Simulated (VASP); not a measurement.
Given:

```yaml
crystal:
  lattice:
    - [4.37214, 0.00000, 0.00000]
    - [0.00000, 4.37214, 0.00000]
    - [0.00000, 0.00000, 4.37214]
  atoms:
    - { symbol: Mn, position: [0.36354, 0.13646, 0.86354] }
    - { symbol: Mn, position: [0.13646, 0.86354, 0.36354] }
    - { symbol: Mn, position: [0.86354, 0.36354, 0.13646] }
    - { symbol: Mn, position: [0.63646, 0.63646, 0.63646] }
    - { symbol: Si, position: [0.65422, 0.84578, 0.15422] }
    - { symbol: Si, position: [0.84578, 0.15422, 0.65422] }
    - { symbol: Si, position: [0.15422, 0.65422, 0.84578] }
    - { symbol: Si, position: [0.34578, 0.34578, 0.34578] }
```

Computed with PBE GGA, VASP's PBE PAW potentials (set 64) (plane waves; VASP). Numerical set-up: 300 eV cut-off, 5×5×5 Γ-centred mesh, Fermi-Dirac smearing of 0.14 eV, potentials Mn_pv Si.

At this cut-off the stress carries a Pulay error, which pulls relaxed volumes low. The run has a spin-polarised start. The Mn moments came out parallel. Other spin orders were not tried in this run.

### Question
Give the force on each atom (eV/Å).

### Answer

```json
[
 {"atom": "Mn1", "Fx": "-0.272", "Fy": "0.272", "Fz": "-0.272"},
 {"atom": "Mn2", "Fx": "0.272", "Fy": "-0.272", "Fz": "-0.272"},
 {"atom": "Mn3", "Fx": "-0.272", "Fy": "-0.272", "Fz": "0.272"},
 {"atom": "Mn4", "Fx": "0.272", "Fy": "0.272", "Fz": "0.272"},
 {"atom": "Si5", "Fx": "0.000", "Fy": "0.000", "Fz": "0.000"},
 {"atom": "Si6", "Fx": "0.000", "Fy": "0.000", "Fz": "0.000"},
 {"atom": "Si7", "Fx": "0.000", "Fy": "0.000", "Fz": "0.000"},
 {"atom": "Si8", "Fx": "0.000", "Fy": "0.000", "Fz": "0.000"}
]
```

### Question
Give the stress tensor in GPa (positive for a compressed cell).

### Answer

```
24.24   0.00   0.00
 0.00  24.24   0.00
 0.00   0.00  24.24
```
The pressure is its mean diagonal, 24.24 GPa.

The structure is a computed database's MnSi entry with its cell scaled; how it stands against other phases isn't given here. The cell is compressed, hence the large pressure, and was not relaxed at this level.
